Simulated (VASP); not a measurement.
# RbGe (P6_3mc) in VASP: further runs

Runs on RbGe. Level: PBE. Tasks: single point, relaxation of cell and atoms.

All numbers are computed with VASP 6.6.1; they aren't measurements. Logs are shortened: lines on timing, memory, paths and dates and some standing lists are left out, and cuts for length are marked.

**1. The cell of the first run**

It takes space group P6_3mc (No. 186, hexagonal). Conventional cell: a = 4.534 Å, b = 4.534 Å, c = 7.262 Å, α = 90.00°, β = 90.00°, γ = 120.00°. Rb (site symmetry 3m) has 4 Ge at 2.75 to 2.77 Å within 3.6 Å. Within 3.6 Å of Ge (site symmetry 3m) lie 4 Rb at 2.75 to 2.77 Å.

**2. Single point, PBE**

The input, INCAR:

```
  PREC = Accurate
  ENCUT = 500
  EDIFF = 1E-6
  ISMEAR = 0
  SIGMA = 0.1
  LREAL = F
  LASPH = T
  NELM = 120
  ALGO = Normal
  ISIF = 2
  LWAVE = F
  LCHARG = F
  GGA = PE
  NBANDS = 31
  GGA_COMPAT = F
```

The input, KPOINTS:

```
Automatic mesh
0
Gamma
  6 6 4
```

The input, POSCAR:

```
RbGe
1.0
    4.5344743853      0.0000000000      0.0000000000
   -2.2672371926      3.9269700104      0.0000000000
    0.0000000000      0.0000000000      7.2618043555
Rb Ge
2 2
Direct
    0.3333333333      0.6666666667      0.0000000000
    0.6666666667      0.3333333333      0.5000000000
    0.3333333333      0.6666666667      0.3821000000
    0.6666666667      0.3333333333      0.8821000000
```

Potentials or basis: VASP PAW PBE potentials, release 64 (Rb_sv, Ge_d).

Started as:

```console
$ cat potpaw_PBE.64/Rb_sv/POTCAR potpaw_PBE.64/Ge_d/POTCAR > POTCAR
$ mpirun -np 1 vasp_std > vasp.out
```

OUTCAR:

```text
PREC = Accurate
   ENCUT = 500
   EDIFF = 1E-6
   ISMEAR = 0
   LREAL = F
   LASPH = T
   NELM = 120
   ISIF = 2
   GGA = PE

 ion  position               nearest neighbor table
   1  0.333  0.667  0.000-   4 2.75   4 2.75   4 2.75   3 2.77   2 4.48   2 4.48   2 4.48   2 4.48
                             2 4.48   2 4.48
   2  0.667  0.333  0.500-   3 2.75   3 2.75   3 2.75   4 2.77   1 4.48   1 4.48   1 4.48   1 4.48
                             1 4.48   1 4.48
   3  0.333  0.667  0.382-   2 2.75   2 2.75   2 2.75   1 2.77
   4  0.667  0.333  0.882-   1 2.75   1 2.75   1 2.75   2 2.77

  LATTYP: Found a hexagonal cell.
 ALAT       =     4.5344743853
 C/A-ratio  =     1.6014655147

  Lattice vectors:

 A1 = (   4.5344743853,   0.0000000000,   0.0000000000)
 A2 = (  -2.2672371926,   3.9269700104,   0.0000000000)
 A3 = (   0.0000000000,   0.0000000000,   7.2618043555)

Analysis of symmetry for initial positions (statically):
=====================================================================
 Subroutine PRICEL returns:
 Original cell was already a primitive cell.

 Routine SETGRP: Setting up the symmetry group for a
 hexagonal supercell.

 Subroutine GETGRP returns: Found 12 space group operations
 (whereof  6 operations were pure point group operations)
 out of a pool of 24 trial point group operations.

The static configuration has the point symmetry C_3v.
 The point group associated with its full space group is C_6v.

Analysis of symmetry for dynamics (positions and initial velocities):
=====================================================================
 Subroutine PRICEL returns:
 Original cell was already a primitive cell.

 Routine SETGRP: Setting up the symmetry group for a
 hexagonal supercell.

 Subroutine GETGRP returns: Found 12 space group operations
 (whereof  6 operations were pure point group operations)
 out of a pool of 24 trial point group operations.

The dynamic configuration has the point symmetry C_3v.
 The point group associated with its full space group is C_6v.

 Subroutine INISYM returns: Found 12 space group operations
 (whereof  6 operations are pure point group operations),
 and found     1 'primitive' translations

----------------------------------------------------------------------------------------

                                     Primitive cell

  volume of cell :     129.3091

  direct lattice vectors                    reciprocal lattice vectors
     4.534474385  0.000000000  0.000000000     0.220532727  0.127324629  0.000000000
    -2.267237193  3.926970010  0.000000000     0.000000000  0.254649258  0.000000000
     0.000000000  0.000000000  7.261804355     0.000000000  0.000000000  0.137706822

  length of vectors
     4.534474385  4.534474385  7.261804355     0.254649258  0.254649258  0.137706822

  position of ions in fractional coordinates (direct lattice)
     0.333333333  0.666666667  0.000000000
     0.666666667  0.333333333  0.500000000
     0.333333333  0.666666667  0.382100000
     0.666666667  0.333333333  0.882100000

  ion indices of the primitive-cell ions
   primitive index   ion index
                 1           1
                 2           2
                 3           3
                 4           4

----------------------------------------------------------------------------------------

 KPOINTS: Automatic mesh

Automatic generation of k-mesh.
 Grid dimensions read from file:
 generate k-points for:    6    6    4

 Generating k-lattice:

  Cartesian coordinates                     Fractional coordinates (reciprocal lattice)
     0.036755454  0.021220772  0.000000000     0.166666667 -0.000000000  0.000000000
     0.000000000  0.042441543  0.000000000     0.000000000  0.166666667  0.000000000
     0.000000000  0.000000000  0.034426706     0.000000000  0.000000000  0.250000000

  Length of vectors
     0.042441543  0.042441543  0.034426706

  Shift w.r.t. Gamma in fractional coordinates (k-lattice)
     0.000000000  0.000000000  0.000000000

 Subroutine IBZKPT returns following result:
 ===========================================

 Found     21 irreducible k-points:

 Following reciprocal coordinates:
            Coordinates               Weight
  0.000000  0.000000  0.000000      1.000000
  0.166667  0.000000  0.000000      6.000000
  0.333333 -0.000000  0.000000      6.000000
  0.500000 -0.000000  0.000000      3.000000
  0.166667  0.166667  0.000000      6.000000
  0.333333  0.166667  0.000000     12.000000
[... 13 lines left out ...]
  0.333333  0.166667  0.500000     12.000000
  0.333333  0.333333  0.500000      2.000000
   k-points           NKPTS =     21   k-points in BZ     NKDIM =     21   number of bands    NBANDS=     31
   number of dos      NEDOS =    301   number of ions     NIONS =      4
   total plane-waves  NPLWV =  69984
   dimension x,y,z NGX =    36 NGY =   36 NGZ =   54
   dimension x,y,z NGXF=    72 NGYF=   72 NGZF=  108
   ions per type =               2   2
   NGX,Y,Z   is equivalent  to a cutoff of  13.20, 13.20, 12.36 a.u.
   NGXF,Y,Z  is equivalent  to a cutoff of  26.40, 26.40, 24.72 a.u.
 SYSTEM =  unknown system
   PREC   = accura    normal or accurate (medium, high low for compatibility)
   ISTART =      0    job   : 0-new  1-cont  2-samecut
   ICHARG =      2    charge: 1-file 2-atom 10-const
   ISPIN  =      1    spin polarized calculation?
   LNONCOLLINEAR =      F non collinear calculations
   LSORBIT =      F    spin-orbit coupling
   LASPH  =      T    aspherical Exc in radial PAW
   ENCUT  =  500.0 eV  36.75 Ry    6.06 a.u.   8.27  8.27 13.24*2*pi/ulx,y,z
   NELM   =    120;   NELMIN=  2; NELMDL= -5     # of ELM steps
   EDIFF  = 0.1E-05   stopping-criterion for ELM
   LREAL  =      F    real-space projection
   EDIFFG = 0.1E-04   stopping-criterion for IOM
   NSW    =      0    number of steps for IOM
   IBRION =     -1    ionic relax: 0-MD 1-quasi-New 2-CG
   NFREE  =      0    steps in history (QN), initial steepest desc. (CG)
   ISIF   =      2    stress and relaxation
   ISYM   =      2    0-nonsym 1-usesym 2-fastsym
   POTIM  = 0.5000    time-step for ionic-motion
   TEBEG  =    0.0;   TEEND  =   0.0 temperature during run
   PSTRESS=    0.0 pullay stress
   NELECT =      46.0000    total number of electrons
   NUPDOWN=      -1.0000    fix difference up-down
   EMIN   =  10.00;   EMAX   =-10.00  energy-range for DOS
   EFERMI =   0.00;   METHOD = LEGACY
   ISMEAR =     0;   SIGMA  =   0.10  broadening in eV -4-tet -1-fermi 0-gaus
   EFERMI_NEDOS =   21; number of points for ismear=-14 and -15
   IALGO  =     38    algorithm
   IMIX   =      4    mixing-type and parameters
     AMIX     =   0.40;   BMIX     =  1.00
     AMIX_MAG =   1.60;   BMIX_MAG =  1.00
  volume/ion in A,a.u.               =      32.33       218.16
  Fermi-wavevector in a.u.,A,eV,Ry     =   1.159982  2.192047 18.307417  1.345557
  Thomas-Fermi vector in A             =   2.296569
   LORBIT       =      0    0 simple, 1 ext, 2 COOP (PROOUT), +10 PAW based schemes
   GGA     = PE    functional components
   LHFCALC =     F    Hartree Fock is set to
   AEXX    =    0.0000 exact exchange contribution
   IVDW    =     0    specifies the selected vdW correction
   LEPSILON=     F    determine dielectric tensor
   LRPA    =     F    only Hartree local field effects (RPA)
 non-spin polarized calculation
 Gauss-broadening in eV      SIGMA  =   0.10
  energy-cutoff  :      500.00
  volume of cell :      129.31
 maximum number of plane-waves:      3308
 NGX is ok and might be reduce to    36
   NGX = 17   NGY = 17   NGZ = 27

 number of electron      46.0000021 magnetization

 Free energy of the ion-electron system (eV)
  ---------------------------------------------------
  ext. energy  EPLUGINS =         0.00000000
  ---------------------------------------------------
  free energy    TOTEN  =        -3.10283736 eV

  energy without entropy =       -3.04623503  energy(sigma->0) =       -3.07453619

 E-fermi :   2.1065     XC(G=0):  -8.5060

 val. band max:        2.0992209769   @ k =   0.3333   0.1667   0.5000
 cond. band min:       2.1129152968   @ k =   0.1667   0.0000   0.2500
 fundamental gap:      0.0136943199
 Fermi energy:         2.1064980319

 k-point     1 :       0.0000    0.0000    0.0000
  band No.  band energies     occupation
      1     -25.2008      2.00000
      2     -25.1753      2.00000
      3     -22.7510      2.00000
      4     -22.7510      2.00000
      5     -22.7502      2.00000
      6     -22.7502      2.00000
[... 23 lines left out ...]
     30       7.2693      0.00000
     31       8.2397      0.00000

 k-point     2 :       0.1667    0.0000    0.0000
  band No.  band energies     occupation
      1     -25.1955      2.00000
      2     -25.1731      2.00000
      3     -22.7505      2.00000
      4     -22.7497      2.00000
      5     -22.7490      2.00000
      6     -22.7466      2.00000
[... 23 lines left out ...]
     30       7.0221      0.00000
     31       8.4473      0.00000

 k-point     3 :       0.3333   -0.0000    0.0000
  band No.  band energies     occupation
      1     -25.1841      2.00000
      2     -25.1695      2.00000
      3     -22.7495      2.00000
      4     -22.7487      2.00000
      5     -22.7469      2.00000
      6     -22.7458      2.00000
[... 23 lines left out ...]
     30       7.1339      0.00000
     31       8.2267      0.00000

 k-point     4 :       0.5000   -0.0000    0.0000
  band No.  band energies     occupation
      1     -25.1772      2.00000
      2     -25.1689      2.00000
      3     -22.7490      2.00000
      4     -22.7482      2.00000
      5     -22.7461      2.00000
      6     -22.7453      2.00000
[... 23 lines left out ...]
     30       7.3126      0.00000
     31       7.6134      0.00000

 k-point     5 :       0.1667    0.1667    0.0000
  band No.  band energies     occupation
      1     -25.1871      2.00000
      2     -25.1702      2.00000
      3     -22.7498      2.00000
      4     -22.7490      2.00000
      5     -22.7472      2.00000
      6     -22.7461      2.00000
[... 23 lines left out ...]
     30       7.0938      0.00000
     31       8.2884      0.00000
[... 440 lines left out ...]
     30       7.6402      0.00000
     31       8.3502      0.00000

 k-point    19 :       0.1667    0.1667    0.5000
  band No.  band energies     occupation
      1     -25.1786      2.00000
      2     -25.1786      2.00000
      3     -22.7494      2.00000
      4     -22.7494      2.00000
      5     -22.7471      2.00000
      6     -22.7471      2.00000
[... 23 lines left out ...]
     30       7.3032      0.00000
     31       8.2950      0.00000

 k-point    20 :       0.3333    0.1667    0.5000
  band No.  band energies     occupation
      1     -25.1730      2.00000
      2     -25.1730      2.00000
      3     -22.7487      2.00000
      4     -22.7487      2.00000
      5     -22.7459      2.00000
      6     -22.7459      2.00000
[... 23 lines left out ...]
     30       7.4968      0.00000
     31       8.1820      0.00000

 k-point    21 :       0.3333    0.3333    0.5000
  band No.  band energies     occupation
      1     -25.1711      2.00000
      2     -25.1711      2.00000
      3     -22.7485      2.00000
      4     -22.7485      2.00000
      5     -22.7456      2.00000
      6     -22.7456      2.00000
[... 23 lines left out ...]
     30       7.2511      0.00000
     31       8.2221      0.00000

------------------------ aborting loop because EDIFF is reached ----------------------------------------

  FORCE on cell =-STRESS in cart. coord.  units (eV):
  Direction    XX          YY          ZZ          XY          YZ          ZX
  --------------------------------------------------------------------------------------
  -------------------------------------------------------------------------------------
  Total       11.9422927     11.9422927     11.8298257      0.0000000     -0.0000000      0.0000000
  in kB      147.9684799    147.9684798    146.5749805      0.0000000     -0.0000000      0.0000000
  external PRESSURE =     147.5039801 kB  Pullay stress =       0.0000000 kB

 VOLUME and BASIS-vectors are now :
 -----------------------------------------------------------------------------
  energy-cutoff  :      500.00
  volume of cell :      129.31
      direct lattice vectors                 reciprocal lattice vectors
     4.534474385  0.000000000  0.000000000     0.220532727  0.127324629  0.000000000
    -2.267237193  3.926970010  0.000000000     0.000000000  0.254649258  0.000000000
     0.000000000  0.000000000  7.261804355     0.000000000  0.000000000  0.137706822

 POSITION                                       TOTAL-FORCE (eV/Angst)
 -----------------------------------------------------------------------------------
     -0.00000      2.61798      0.00000        -0.000000      0.000000      0.055105
      2.26724      1.30899      3.63090         0.000000     -0.000000      0.055105
     -0.00000      2.61798      2.77474         0.000000      0.000000     -0.055105
      2.26724      1.30899      6.40564        -0.000000     -0.000000     -0.055105
 -----------------------------------------------------------------------------------
    total drift:                               -0.000000     -0.000000      0.001665

  FREE ENERGIE OF THE ION-ELECTRON SYSTEM (eV)
  ---------------------------------------------------
  free  energy   TOTEN  =        -3.1028373597 eV

  energy  without entropy=       -3.0462350259  energy(sigma->0) =       -3.07453619
```

Run time: 41 s. Hardware: 1 thread of AMD EPYC 9R45 (Zen 5), shared host; peak memory 0.24 GiB.

Results:

```yaml
Free_energy: -3.1028 eV
Pressure: 14.8 GPa
Largest_force: 0.055 eV/Å
Band_gap_on_the_k_mesh: zero (bands 23 and 24 overlap by 0.67 eV)
```

Forces in eV/Å, atoms in the order of the input:
```
Rb   0.000  0.000  0.055
Rb   0.000  0.000  0.055
Ge   0.000  0.000 -0.055
Ge   0.000  0.000 -0.055
```

Stress tensor (GPa, compression positive):
```
14.80  0.00  0.00
 0.00 14.80  0.00
 0.00  0.00 14.66
```

Caveat: the cell stands under pressure.

**3. Relaxation of cell and atoms, PBE**

The input, INCAR:

```
SYSTEM = RbGe
ALGO     = Normal         ! electronic algorithm
EDIFF    = 1E-7           ! SCF threshold, eV
EDIFFG   = -0.04          ! ionic threshold
ENCUT    = 500            ! plane-wave cutoff, eV
GGA      = PE             ! functional
GGA_COMPAT= .False.      
IBRION   = 2              ! ionic algorithm
ISIF     = 3              ! what is computed and relaxed
ISMEAR   = 0              ! smearing method
LASPH    = .True.         ! aspherical terms in the spheres
LCHARG   = .False.        ! write CHGCAR
LREAL    = .False.        ! projectors in reciprocal space
LWAVE    = .False.        ! write WAVECAR
NELM     = 120            ! most SCF steps
NELMIN   = 4            
NSW      = 90             ! ionic steps
PREC     = Accurate       ! precision mode
SIGMA    = 0.1            ! smearing width, eV
```

The input, KPOINTS:

```
k-points
0
Gamma
  6 6 4
  0 0 0
```

POSCAR is that of step 2.

Potentials or basis: VASP PAW PBE potentials, release 64 (Rb_sv, Ge_d).

Started as:

```console
$ cat potpaw_PBE.64/Rb_sv/POTCAR potpaw_PBE.64/Ge_d/POTCAR > POTCAR
$ mpirun -np 1 vasp_std > vasp.out
```

Wall time 2.9 min (1 thread of AMD EPYC 9R45 (Zen 5), shared host); peak memory 0.25 GiB.

The run converged. Its results:

* Free energy: -6.3604 eV
* Relaxed volume: 62.94 Å³/atom
* Relaxed cell: a = 5.666 Å, b = 5.666 Å, c = 9.057 Å, α = 90.00°, β = 90.00°, γ = 120.00°
* Space group after relaxing (to 0.1 Å): P6_3mc (No. 186)
* Energy gained by relaxing: 814.4 meV/atom
* Ionic steps: 5
* Pressure after relaxing: 0.0 GPa
* Largest force after relaxing: 0.023 eV/Å
* Band gap on the k mesh: zero (bands 23 and 24 overlap by 0.36 eV)

Forces on the atoms (eV/Å):
```
Rb   0.000  0.000 -0.023
Rb   0.000  0.000 -0.023
Ge   0.000  0.000  0.023
Ge   0.000  0.000  0.023
```

Step by step:
```tsv
step	energy change (eV)	largest force (eV/Å)	pressure (GPa)	volume (Å³)
1	0.0000	0.0552	14.77	129.31
2	-2.8524	0.0241	2.65	193.48
3	-3.1623	0.0197	1.04	221.49
4	-3.1743	0.0157	-0.83	285.35
5	-3.2575	0.0231	0.03	251.77
```

Final structure:
```
CELL_PARAMETERS angstrom
5.66574 0.00000 0.00000
-2.83287 4.90667 0.00000
0.00000 0.00000 9.05663
ATOMIC_POSITIONS crystal
Rb 0.33333 0.66667 0.00060
Rb 0.66667 0.33333 0.50060
Ge 0.33333 0.66667 0.38150
Ge 0.66667 0.33333 0.88150
```

Levels at points of the mesh, in eV from the Fermi level:
```tsv
k point	band 19	band 20	band 21	band 22	band 23	band 24	band 25	band 26	band 27
(0.00, 0.00, 0.00)	-7.63	-7.42	-0.69	0.12	0.12	0.16	0.16	0.20	1.84
(0.50, 0.00, 0.00)	-7.42	-7.35	-0.66	-0.50	-0.13	0.12	0.18	0.20	3.18
(0.00, 0.00, 0.50)	-7.52	-7.52	-0.42	-0.42	0.14	0.14	0.14	0.14	2.94
(0.50, 0.00, 0.50)	-7.38	-7.38	-0.75	-0.75	0.15	0.15	0.19	0.19	3.29
```

Caveat: the volume moved by over 15 % at a fixed basis, so the end points are rough.
